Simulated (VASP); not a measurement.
VASP runs on TaGa3 (space group I4/mmm) share one base input (LDA (Ceperley-Alder, Perdew-Zunger), plane waves, VASP's LDA PAW potentials (set 64)) and change the settings named in each case.

KPOINTS:
```
Automatic mesh
0
Gamma
9 9 9
0 0 0
```

**INCAR**
```
ALGO  =  Normal
EDIFF  =  1E-6
ENCUT  =  300
ISIF  =  2
ISMEAR  =  -1
LASPH  =  T
LCHARG  =  F
LMAXMIX  =  6
LREAL  =  F
LWAVE  =  F
NELM  =  100
PREC  =  Accurate
SIGMA  =  0.1
SYSTEM  =  TaGa3
```

**POSCAR**
```
TaGa3
1
   -1.8951700000     1.8951700000     4.3318800000
    1.8951700000    -1.8951700000     4.3318800000
    1.8951700000     1.8951700000    -4.3318800000
Ta Ga
1 3
Direct
  0.0000000000   0.0000000000   0.0000000000
  0.5000000000   0.5000000000   0.0000000000
  0.7500000000   0.2500000000   0.5000000000
  0.2500000000   0.7500000000   0.5000000000
```

POTCAR, in this order: Ta_pv Ga_d (LDA.64 set). Program: vasp_std.

```tsv
change	E(σ→0) (eV/atom)	pressure (GPa)	−TS (eV)
base run	-6.1431	-5.11	-0.0303
GGA = PS, POTCAR Ta_pv Ga_d (PBE.64 set)	-5.8766	-1.45	-0.0298
GGA_COMPAT = .FALSE., LNONCOLLINEAR = .TRUE., LSORBIT = .TRUE., MAGMOM = 0.0 0.0 0.0 0.0 0.0 0.0 0.0 0.0 0.0 0.0 0.0 0.0, program vasp_ncl	-6.3303	-5.15	-0.0298
KPOINTS 1×1×1 Γ-centred mesh	-4.2873	7.50	-0.2293
```
 Energies of different potentials or functionals have different zeros.  Unless said otherwise, spin-orbit coupling is left out, though it shifts the bands of the heavy elements here. At 300 eV the pressure can carry a Pulay error.

Left out are runs that ran out of time, are held back, or changed the cell or the kind of run, fixed moments of cells without a moment, rows past the twelfth, gaps on odd meshes, pressures of charged cells and columns that move by less than the noise.

The structure comes from a computed database's TaGa3 entry; how it stands against other phases isn't given here. The cell was not relaxed at this level.
